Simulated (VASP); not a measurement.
Crystal: MoBr3.

```xyz
4
Lattice="2.8639 1.6535 4.2047 -2.8639 1.6535 4.2047 0.0000 -3.3070 4.2047" Properties=species:S:1:pos:R:3 pbc="T T T"
Mo    0.0000    0.0000    6.3070
Br    0.0000    1.6535    4.2047
Br   -1.4320   -0.8267    4.2047
Br    1.4320   -0.8267    4.2047
```

The cell was built by a generator and needn't be a form met in nature.

* Program: VASP 6.6.1
* Task: relaxation of cell and atoms
* Functional: PBE
* Potentials or basis: VASP PAW PBE potentials, release 64 (Mo_sv, Br)
* Cutoff: 520 eV
* k mesh: 4 × 4 × 4
* Occupations: gaussian, width 0.15 eV
* Spin: no spin polarisation

At the start: pressure 6.2 GPa; volume 29.87 Å³/atom.

Question: How do energy, volume and symmetry change on relaxing?

Answer: Over 7 steps the energy falls by 1107.8 meV/atom and the volume is 33.32 Å³/atom (+11.6 %); space group Pm-3m (No. 221, to 0.05 Å).

Step by step:
```
step  energy change (eV)  largest force (eV/Å)  pressure (GPa)  volume (Å³)
   1              0.0000                0.0000            6.19       119.47
   2             -3.0174                0.0000           -1.36       138.10
   3             -3.7456                0.0000           -3.40       146.87
   4             -3.8813                0.0000           -5.40       160.42
   5             -3.9689                0.0000           -4.48       152.89
   6             -4.4274                0.0000            0.64       131.88
   7             -4.4314                0.0000            0.16       133.29
```

Final structure:
```
CELL_PARAMETERS angstrom
3.60332 2.08038 2.96351
-3.60332 2.08038 2.96351
0.00000 -4.16076 2.96351
ATOMIC_POSITIONS crystal
Mo 0.50000 0.50000 0.50000
Br 0.50000 0.50000 0.00000
Br 0.00000 0.50000 0.50000
Br 0.50000 0.00000 0.50000
```

Time and hardware: the PBE cell relaxation behind this (4 atoms in its input) took 2.1 min of wall time on one MPI rank of Intel Xeon Platinum 8559C (Emerald Rapids). The command was `mpirun -np 1 vasp_std > vasp.out`. The host was shared with other jobs, which can slow a run.
